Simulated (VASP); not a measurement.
VASP runs on KH (a trial cell in the wurtzite structure, space group P6_3mc) share one base input (PBE GGA, plane waves, VASP's PBE PAW potentials (set 64)) and change the settings named in each case.

File POSCAR:
```
KH
1
    4.2796500000     0.0000000000     0.0000000000
   -2.1398250000     3.7062860000     0.0000000000
    0.0000000000     0.0000000000     7.0090790000
K H
2 2
Direct
  0.6666670000   0.3333330000   0.0000000000
  0.3333330000   0.6666670000   0.5000000000
  0.6666670000   0.3333330000   0.6252000000
  0.3333330000   0.6666670000   0.1252000000
```

File KPOINTS:
```
Automatic mesh
0
Gamma
6 6 3
0 0 0
```

### INCAR
```
SYSTEM = KH
PREC = Accurate; ENCUT = 400; LREAL = .False.
LASPH = .True.
EDIFF = 1E-6; NELM = 100; ALGO = Normal
ISMEAR = 0; SIGMA = 0.05
GGA = PE
ISIF = 2
LWAVE = .False.; LCHARG = .False.
```

POTCAR, in this order: K_sv H (PBE.64 set). Program: vasp_std.

| change | E(σ→0) (eV/atom) | pressure (GPa) | gap on the mesh (eV) | electronic steps |
|---|---|---|---|---|
| base run | -2.3520 | 0.72 | 3.75 | 14 |
| EDIFF = 1E-2 | -2.3510 | 0.65 | 3.72 | 9 |
| EDIFF = 1E-3 | -2.3520 | 0.74 | 3.74 | 11 |
| EDIFF = 1E-4 | -2.3520 | 0.72 | 3.74 | 13 |
| EDIFF = 1E-5 | -2.3520 | 0.72 | 3.75 | 13 |
| EDIFF = 1E-8 | -2.3520 | 0.72 | 3.75 | 18 |

The structure was generated: KH was put into the wurtzite type (P6_3mc), which need not be its known phase. The cell was not relaxed at this level.
